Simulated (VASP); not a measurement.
Here is a VASP 6.6.1 calculation.

INCAR

```
  PREC = Accurate
  ENCUT = 520
  EDIFF = 1E-7
  ISMEAR = 0
  SIGMA = 0.02
  LREAL = Auto
  LASPH = True
  NELM = 80
  ALGO = Fast
  ISIF = 2
  LWAVE = False
  LCHARG = True
  GGA = PS
  LELF = True
  LVHAR = True
  NBANDS = 126
```

Contents of KPOINTS:

```
Automatic mesh
0
Gamma
  6 6 1
```

Contents of POSCAR:

```
Zn7Cd5Te6Se6
1.0
    4.3055731906      0.0000000000      0.0000000000
    0.0000000000      4.3055731906      0.0000000000
    0.0000000000      0.0000000000     35.8203336904
Cd Se Zn Te
5 6 7 6
Direct
    0.0000000000      0.0000000000     -0.0027875487
    0.5000000000      0.5000000000      0.0819598433
    0.0000000000      0.0000000000      0.1666666667
    0.5000000000      0.5000000000      0.2513734900
    0.0000000000      0.0000000000      0.3361208820
    0.5000000000      0.0000000000      0.0395613354
    0.0000000000      0.5000000000      0.1243109307
    0.5000000000      0.0000000000      0.2090224026
    0.0000000000      0.5000000000      0.2937719979
    0.5000000000      0.0000000000      0.3788422848
    0.0000000000      0.5000000000      0.9544910486
    0.5000000000      0.5000000000      0.4142926388
    0.0000000000      0.0000000000      0.4981793896
    0.5000000000      0.5000000000      0.5824248812
    0.0000000000      0.0000000000      0.6666666667
    0.5000000000      0.5000000000      0.7509084521
    0.0000000000      0.0000000000      0.8351539437
    0.5000000000      0.5000000000      0.9190406945
    0.0000000000      0.5000000000      0.4562149663
    0.5000000000      0.0000000000      0.5403200955
    0.0000000000      0.5000000000      0.6245487770
    0.5000000000      0.0000000000      0.7087845563
    0.0000000000      0.5000000000      0.7930132378
    0.5000000000      0.0000000000      0.8771183671
```

Potentials or basis: VASP PAW PBE potentials, release 64 (Cd, Se, Zn, Te).

Command:

```console
$ cat potpaw_PBE.64/Cd/POTCAR potpaw_PBE.64/Se/POTCAR potpaw_PBE.64/Zn/POTCAR potpaw_PBE.64/Te/POTCAR > POTCAR
$ mpirun -np 1 vasp_std > vasp.out
```

**Question.** Estimate the largest force.

**Answer.** 0.030 eV/Å.

**Question.** Predict the band gap on the k mesh.

**Answer.** 0.59 eV, direct.

Stress tensor (GPa, compression positive):
```
-0.22  0.00  0.00
 0.00 -0.22  0.00
 0.00  0.00  0.23
```

Caveat: the PAW data sets were made with another functional, which shifts forces and pressure a little; spin-orbit coupling is left out, which moves the levels of the heavy elements. A hybrid or GW would open this gap; PBEsol tends to underestimate it.

Cost: the PBEsol single point behind this (24 atoms in its input) took 17 min of wall time on one MPI rank of Intel Xeon 6975P-C (Granite Rapids). The host was shared with other jobs, which can slow a run.
